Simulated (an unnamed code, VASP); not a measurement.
**Al26Pt (Al wire along [110], 3 atoms a period) in two plane-wave programs**

One calculation is typed for both programs; each brings its own data sets. How far apart do they land? Of the first pair: The structure shown is the start of the unnamed-code relaxation below; VASP solves that cell, so the two are compared at the walk's first step.

Calculated with the unnamed code; plane waves, with VASP 6.6.1 beside it; PBE.

## (1) Starting point

The cell holds 27 atoms: 26 Al and 1 Pt. Cell: a = 8.820 Å, b = 9.657 Å, c = 22.505 Å, α = 90.0°, β = 90.0°, γ = 90.0°. Vacuum lies along a and b. The structure's axis is c.

## (2) the unnamed code: relaxation, PBE

The unnamed code runs on its default PAW (the set named soft_2) files.

The two programs are compared at the cell with which this relaxation starts, whose forces are those of its first step.

Input file input.yaml:

```yaml
crystal:
  lattice:
    - [8.82, 0.0, 0.0]
    - [0.0, 9.657, 0.0]
    - [0.0, 0.0, 22.5051610223]
  atoms:
    - { symbol: Al, position: [0.38056872, 0.352254387, 0.0] }
    - { symbol: Al, position: [0.624350088, 0.499985057, 0.055555556] }
    - { symbol: Al, position: [0.38056872, 0.647715727, 0.0] }
    - { symbol: Al, position: [0.38056872, 0.352254387, 0.111111111] }
    - { symbol: Al, position: [0.624350088, 0.499985057, 0.166666667] }
    - { symbol: Al, position: [0.38056872, 0.647715727, 0.111111111] }
    - { symbol: Al, position: [0.38056872, 0.352254387, 0.222222222] }
    - { symbol: Al, position: [0.624350088, 0.499985057, 0.277777778] }
    - { symbol: Al, position: [0.38056872, 0.647715727, 0.222222222] }
    - { symbol: Al, position: [0.38056872, 0.352254387, 0.333333333] }
    - { symbol: Al, position: [0.624350088, 0.499985057, 0.388888889] }
    - { symbol: Al, position: [0.38056872, 0.647715727, 0.333333333] }
    - { symbol: Al, position: [0.38056872, 0.352254387, 0.444444444] }
    - { symbol: Pt, position: [0.624350088, 0.499985057, 0.5], spin: 0.6 }
    - { symbol: Al, position: [0.38056872, 0.647715727, 0.444444444] }
    - { symbol: Al, position: [0.38056872, 0.352254387, 0.555555556] }
    - { symbol: Al, position: [0.624350088, 0.499985057, 0.611111111] }
    - { symbol: Al, position: [0.38056872, 0.647715727, 0.555555556] }
    - { symbol: Al, position: [0.38056872, 0.352254387, 0.666666667] }
    - { symbol: Al, position: [0.624350088, 0.499985057, 0.722222222] }
    - { symbol: Al, position: [0.38056872, 0.647715727, 0.666666667] }
    - { symbol: Al, position: [0.38056872, 0.352254387, 0.777777778] }
    - { symbol: Al, position: [0.624350088, 0.499985057, 0.833333333] }
    - { symbol: Al, position: [0.38056872, 0.647715727, 0.777777778] }
    - { symbol: Al, position: [0.38056872, 0.352254387, 0.888888889] }
    - { symbol: Al, position: [0.624350088, 0.499985057, 0.944444444] }
    - { symbol: Al, position: [0.38056872, 0.647715727, 0.888888889] }
magnetization:
  spin_polarized: true
kpoints:
  mp_grid: { grid: [1, 1, 2] }
scf:
  occupations: { method: fermi_dirac, width: 0.1 }
hamiltonian:
  xc: pbe
relax:
  constraints:
    - { sites: [0, 1, 2, 3, 4, 5, 6, 7, 8, 18, 19, 20, 21, 22, 23, 24, 25, 26] }
  f_tol: 0.06
  max_steps: 35
basis:
  ecutwfc: "350 eV"
```

The run is started by

```bash
dft run input.yaml --threads 4 --pin off --max-ram 16384MiB --backend cpu --events-out ev --progress --plain --runs-dir out
```

Numbers of over 12 decimals in the logs are rounded to 6 here.

What it wrote:

```text
Warning: basis.ecutwfc = 350 eV is below the records' recommended 420 eV, and the density's cutoff is lower with it unless basis.ecutrho_ratio is high enough to keep the records' density cutoff: compare with a run at a higher cutoff
Warning: crystal.symmetry: narrowed to the stabiliser of the relax constraints — unitary ops 4 → 2; lowered at sites 9, 11, 18, 20 (the operations that carried what is held of a site onto what its image site leaves free; the constrained walk keeps no symmetry that its constraints do not admit)
Engine: dft, aarch64-unknown-linux-gnu
Pseudopotentials: kind: paw
Pseudopotential: Al, paw, valence charge 3, recommended cutoff 420 eV (normal), Al.paw
Pseudopotential: Pt, paw, valence charge 18, recommended cutoff 420 eV (normal), Pt.paw
Functional definition: PBE
  parameter kappa = 0.804
  parameter beta = 0.066725
  exchange = pbe_x(kappa = kappa, mu = beta*pi^2/3)
  correlation = pbe_c(beta = beta)
Crystal: 27 atoms, lattice volume = 1916.871 Å³
Basis set: ecut = 350 eV, 28495 PW (Γ), exchange–correlation on 108×120×288 points (8 copies of the dense FFT grid, shifted against one another)
Bands: 76, of which v1, the nominal top of the filled ones, is band 48 counted from 1 (47 counted from 0)
Symmetry: 2 space group operations
k-points: 2
Non-local potential: Al, projectors of the file, l = 0: 2, l = 1: 2, l = 2: 1
Non-local potential: Pt, projectors of the file, l = 0: 3, l = 1: 2, l = 2: 2, l = 3: 1
PAW form: soft (Blöchl's): semilocal exchange-correlation on the pseudo side does not see the compensation charge
PAW one-centre angular grid: Al, 110 points (default); XC on 64 Gauss nodes
PAW one-centre angular grid: Pt, 590 points (default); XC on 64 Gauss nodes
Initial density: superposition of atomic densities (neutral atoms: chi_scale 0, normalization atom)
Starting moments: Σ|m| = 0.6 μB on 1 of 27 sites
Initial wavefunctions: pseudopotential atomic-orbital guess
Functional: x = pbe(κ = 0.804, μ = 0.219515), c = pbe(β = 0.066725)
SCF iter   1: F=—  HF=-26481.272791 eV  |F-HF|=—  |Δ(HF+E_count)|=         —  Δρ=1.02e-2 (↑1.02e-2 ↓9.54e-3)  dr2=2.46e1  dr2_m=4.59e-2  M=0.227 μB ∫|m|=0.367 μB  β_m=0.30  ethr=3.10e-3  ⟨swp⟩=9.0  Hψ=1808  notcnv=0
Mixer restart at iter 1: flushing history
preconditioner: auto → LDOS  [metal: Δε(μ)=0.046 eV  Ē_g=5.565 eV  σ=0.100 eV  W_gap=0.11  n_scr=150 (ndim 8)  ℏωp=8.0 eV  f_vac=0.373  D(μ)=17.77/eV (n_scr^D=68)]
spin=Collinear: LDOS preconditioning applied to the charge; magnetization (m = ρ↑ − ρ↓) channel mixes plain (no charge-response kernel on spin).
SCF iter   2: F=—  HF=-26477.601526 eV  |F-HF|=—  |Δ(HF+E_count)|=    3.67e0  Δρ=6.73e-3 (↑6.73e-3 ↓6.33e-3)  dr2=9.22e0  dr2_m=3.14e-2  M=0.190 μB ∫|m|=0.309 μB  β_m=0.53  ethr=3.10e-3  ⟨swp⟩=3.0  Hψ=614  notcnv=0  defer=12
SCF iter   3: F=—  HF=-26475.473020 eV  |F-HF|=—  |Δ(HF+E_count)|=    2.13e0  Δρ=1.92e-3 (↑1.84e-3 ↓1.92e-3)  dr2=3.10e-1  dr2_m=5.89e-3  M=0.091 μB ∫|m|=0.178 μB  β_m=0.64  ethr=3.10e-3  ⟨swp⟩=3.0  Hψ=611  notcnv=0  defer=12
SCF iter   4: F=—  HF=-26475.533782 eV  |F-HF|=—  |Δ(HF+E_count)|=   6.08e-2  Δρ=6.35e-4 (↑6.23e-4 ↓6.35e-4)  dr2=3.17e-2  dr2_m=8.45e-4  M=0.049 μB ∫|m|=0.104 μB  β_m=0.69  ethr=3.22e-4  ⟨swp⟩=6.5  Hψ=656  notcnv=0  defer=6
SCF iter   5: F=—  HF=-26475.555375 eV  |F-HF|=—  |Δ(HF+E_count)|=         —  Δρ=2.45e-4 (↑2.13e-4 ↓2.45e-4)  dr2=3.45e-3  dr2_m=2.10e-4  M=0.024 μB ∫|m|=0.054 μB  β_m=0.69  ethr=3.30e-5  ⟨swp⟩=2.8  Hψ=475  notcnv=0  defer=6
SCF iter   6: F=—  HF=-26475.558245 eV  |F-HF|=—  |Δ(HF+E_count)|=   2.87e-3  Δρ=7.84e-5 (↑7.84e-5 ↓7.51e-5)  dr2=3.50e-4  dr2_m=2.17e-5  M=0.017 μB ∫|m|=0.034 μB  β_m=0.85  ethr=3.59e-6  ⟨swp⟩=2.2  Hψ=506  notcnv=0  defer=6
SCF iter   7: F=—  HF=-26475.558727 eV  |F-HF|=—  |Δ(HF+E_count)|=   4.82e-4  Δρ=3.69e-5 (↑2.99e-5 ↓3.69e-5)  dr2=1.22e-4  dr2_m=2.30e-6  M=0.010 μB ∫|m|=0.018 μB  β_m=0.77  ethr=3.64e-7  ⟨swp⟩=2.0  Hψ=472  notcnv=0  defer=6
SCF iter   8: F=—  HF=-26475.558739 eV  |F-HF|=—  |Δ(HF+E_count)|=   1.17e-5  Δρ=1.10e-5 (↑1.08e-5 ↓1.10e-5)  dr2=8.25e-6  dr2_m=4.40e-7  M=0.007 μB ∫|m|=0.012 μB  β_m=0.86  ethr=1.27e-7  ⟨swp⟩=2.0  Hψ=492  notcnv=0  defer=6
SCF iter   9: F=—  HF=-26475.558748 eV  |F-HF|=—  |Δ(HF+E_count)|=   8.70e-6  Δρ=4.63e-6 (↑4.23e-6 ↓4.63e-6)  dr2=1.66e-6  dr2_m=9.62e-8  M=0.004 μB ∫|m|=0.007 μB  β_m=0.85  ethr=8.60e-9  ⟨swp⟩=1.8  Hψ=825  notcnv=0
SCF iter  10: F=-26475.558749 eV  HF=-26475.558749 eV  |F-HF|=1.71e-7  |Δ(HF+E_count)|=   9.78e-7  Δρ=1.77e-6 (↑1.75e-6 ↓1.77e-6)  dr2=1.23e-7  dr2_m=3.34e-8  M=0.002 μB ∫|m|=0.004 μB  ethr=1.72e-9  ⟨swp⟩=2.0  Hψ=515  notcnv=0
[...]
SCF iter   3: F=—  HF=-26476.826255 eV  |F-HF|=—  |Δ(HF+E_count)|=   4.87e-6  Δρ=3.88e-5 (↑3.88e-5 ↓3.72e-5)  dr2=1.36e-4  dr2_m=1.58e-6  M=-0.000 μB ∫|m|=0.001 μB  β_m=0.68  ethr=1.32e-6  ⟨swp⟩=1.8  Hψ=417  notcnv=0  defer=10
SCF iter   4: F=—  HF=-26476.826330 eV  |F-HF|=—  |Δ(HF+E_count)|=   7.52e-5  Δρ=1.17e-5 (↑1.11e-5 ↓1.17e-5)  dr2=1.38e-5  dr2_m=3.58e-8  M=-0.000 μB ∫|m|=0.000 μB  β_m=0.72  ethr=1.42e-7  ⟨swp⟩=2.2  Hψ=504  notcnv=0  defer=10
[...]
SCF iter   3: F=—  HF=-26476.826343 eV  |F-HF|=—  |Δ(HF+E_count)|=   2.20e-7  Δρ=1.29e-6 (↑1.28e-6 ↓1.29e-6)  dr2=1.79e-7  dr2_m=2.78e-10  M=-0.000 μB ∫|m|=0.000 μB  β_m=0.68  ethr=5.48e-10  ⟨swp⟩=2.8  Hψ=527  notcnv=0  defer=10
SCF iter   4: F=-26476.826343 eV  HF=-26476.826343 eV  |F-HF|=1.63e-9  |Δ(HF+E_count)|=   2.45e-7  Δρ=1.96e-7 (↑1.90e-7 ↓1.96e-7)  dr2=4.48e-9  dr2_m=1.09e-11  M=-0.000 μB ∫|m|=0.000 μB  ethr=1.04e-10  ⟨swp⟩=4.0  Hψ=838  notcnv=0
the starting moments were not kept: the SCF closed with an absolute magnetisation of 5.4e-5 μB, where they sum to 0.6 μB in size (1 site). That is at most 0.1 of that sum. Measured as dr2_m measures the in/out step, that magnetisation stands 1.9e-11 eV from none, at or under the dr2_threshold of 1.0e-7 eV: it is no larger than a step whose dr2_m would equal this threshold.
SCF 9 converged in 4 iterations: F = -26476.826343 eV  dr2 = 4.48e-9
relax step   9: F+E_penalty+E_count = -26476.82634318 eV  Δ(F+E_penalty+E_count) = -1.100e-6 eV  max|allowed force component| = 5.884e-2 eV/Å  Δτ_max = 0.0000 Å  (4 SCF iters, accepted)
SCF converged after 4 iterations
Magnetization: -0.0000 μB (48.0000 up, 48.0000 down)
Absolute magnetization: 0.0001 μB (∫|ρ↑−ρ↓|, with the PAW one-centre terms)
Spin contamination: 0.0000 ħ² per cell (⟨S²⟩ above its minimum at these occupations)
Per-site moments (μB) at R_I (Å): [(5.858126546205433e-7, 1.031487), (-5.437998414267779e-7, 1.031487), (5.858126546312961e-7, 1.031487), (-4.801209879028179e-7, 1.031487), (1.93403340637741e-7, 1.031487), (-4.801209878263239e-7, 1.031487), (9.044180108784198e-7, 1.031487), (2.1453605202666085e-7, 1.031487), (9.044180109336432e-7, 1.031487), (-1.1973304442279299e-6, 1.035644), (-9.780768537445957e-7, 1.035464), (-1.1 [...]
Free energy (F): -26476.826343 eV
Harris-Foulkes:  -26476.826343 eV  (|F-HF|=1.63e-9)
Internal energy: -26476.322045 eV  (E = F + TS)
E sigma→0 (E₀):  -26476.574194 eV
Entropy (-TS):   -0.504298 eV (-18.678 meV/atom)
Fermi energy:    -1.337868 eV
--- Per-component energies (eV) ---
  E_band       = -946.979284
  E_kinetic    = 1161.759138
  E_local      = -9172.114398  (includes V_loc(G=0)·N_el)
  E_nonlocal   = 481.098670
  E_hartree    = 3979.329441
  E_xc         = -1246.759379
  E_vxc        = -990.018468  (∫ρ·V_xc dr)
  E_paw        = -21606.371167  (= ΣΔE_a)
  E_vpaw       = -386.363780  (= ΣTr[D̂ρ^β])
  E_aug_tail   = 0.000389  (compensation charges beyond the density's cutoff)
  E_ewald      = -73.264739
  E_smearing   = -0.504298  (= −TS)
  E_closure    = -0.000000  (closes the sum)
  Σ components = -26476.826343   (vs F -26476.826343, Δ=0.00e0)
--- Forces (eV/Å), atoms counted from 1 ---
  atom   1  Al    -0.00176946    -0.03116832     0.00047788
  atom   2  Al    -0.03580081     0.00000000    -0.06342493
  atom   3  Al    -0.00176946     0.03116832     0.00047788
  atom   4  Al     0.00241095    -0.12662595     0.00568103
  atom   5  Al    -0.03250204     0.00000000    -0.01086891
  atom   6  Al     0.00241095     0.12662595     0.00568103
  atom   7  Al     0.11219213    -0.12853834     0.00257724
  atom   8  Al    -0.14947371     0.00000000     0.20766669
  atom   9  Al     0.11219213     0.12853834     0.00257724
  atom  10  Al    -0.00511372    -0.00199130    -0.01287722
  atom  11  Al     0.05883983     0.00000000    -0.00798469
  atom  12  Al    -0.00511372     0.00199130    -0.01287722
  atom  13  Al    -0.03072945    -0.03378632    -0.02166444
  atom  14  Pt     0.03130588     0.00000000     0.00796289
  atom  15  Al    -0.03072945     0.03378632    -0.02166444
  atom  16  Al    -0.00452286    -0.01093209    -0.00359493
  atom  17  Al     0.01472460     0.00000000     0.01066894
  atom  18  Al    -0.00452286     0.01093209    -0.00359493
  atom  19  Al    -0.04799654     0.11615594     0.04599643
  atom  20  Al     0.03059147     0.00000000    -0.21954200
  atom  21  Al    -0.04799654    -0.11615594     0.04599643
  atom  22  Al     0.01377395    -0.00709740    -0.00483777
  atom  23  Al     0.01234877     0.00000000    -0.03518486
  atom  24  Al     0.01377395     0.00709740    -0.00483777
  atom  25  Al     0.05056026    -0.12532856     0.00575419
  atom  26  Al    -0.10765890     0.00000000     0.07569579
  atom  27  Al     0.05056026     0.12532856     0.00575419
  max |Σ_I F_I| component: 1.44e-5 eV/Å
--- Relaxed structure (9 steps of the walk, 9 accepted, 0 SCFs on fresh bases) ---
  F+E_penalty+E_count = -26476.82634318 eV   max|allowed force component| = 5.884e-2 eV/Å
  atoms:
    - { symbol: Al, position: [0.380569, 0.352254, 0.0] }
    - { symbol: Al, position: [0.624350088, 0.499985, 0.055555556] }
    - { symbol: Al, position: [0.380569, 0.647715727, 0.0] }
    - { symbol: Al, position: [0.380569, 0.352254, 0.111111] }
    - { symbol: Al, position: [0.624350088, 0.499985, 0.166666667] }
    - { symbol: Al, position: [0.380569, 0.647715727, 0.111111] }
    - { symbol: Al, position: [0.380569, 0.352254, 0.222222] }
    - { symbol: Al, position: [0.624350088, 0.499985, 0.277778] }
    - { symbol: Al, position: [0.380569, 0.647715727, 0.222222] }
    - { symbol: Al, position: [0.355492, 0.361031, 0.333284] }
    - { symbol: Al, position: [0.606645, 0.499985, 0.390687] }
    - { symbol: Al, position: [0.355492, 0.638939, 0.333284] }
    - { symbol: Al, position: [0.421061, 0.304754, 0.441592] }
    - { symbol: Pt, position: [0.538863, 0.499985, 0.499017] }
    - { symbol: Al, position: [0.421061, 0.695216, 0.441592] }
    - { symbol: Al, position: [0.417483, 0.306612, 0.556072] }
    - { symbol: Al, position: [0.609770, 0.499985, 0.607237] }
    - { symbol: Al, position: [0.417483, 0.693358, 0.556072] }
    - { symbol: Al, position: [0.380569, 0.352254, 0.666666667] }
    - { symbol: Al, position: [0.624350088, 0.499985, 0.722222] }
    - { symbol: Al, position: [0.380569, 0.647715727, 0.666666667] }
    - { symbol: Al, position: [0.380569, 0.352254, 0.777777778] }
    - { symbol: Al, position: [0.624350088, 0.499985, 0.833333] }
    - { symbol: Al, position: [0.380569, 0.647715727, 0.777777778] }
    - { symbol: Al, position: [0.380569, 0.352254, 0.888888889] }
    - { symbol: Al, position: [0.624350088, 0.499985, 0.944444444] }
    - { symbol: Al, position: [0.380569, 0.647715727, 0.888888889] }
```

The job ended after 70 s (4 threads of Arm Neoverse V2, shared host; peak memory 2.4 GiB).

(Continued in part 2 of 3.)

[Lines on the potential files, build, host, timing and source positions are cut from VASP's logs without a mark.]

[Logs are printed without paths, hosts, clocks, repeated set-up lines and the standing remarks that a program may print on its own settings, such as how far it seeks lower states.]

[Hosts, paths, dates, database ids (printed as entryN), source tags and the programs' standing remarks are cut or masked in the printed files.]

[VASP runs that did not converge can be left out without a line of their own.]
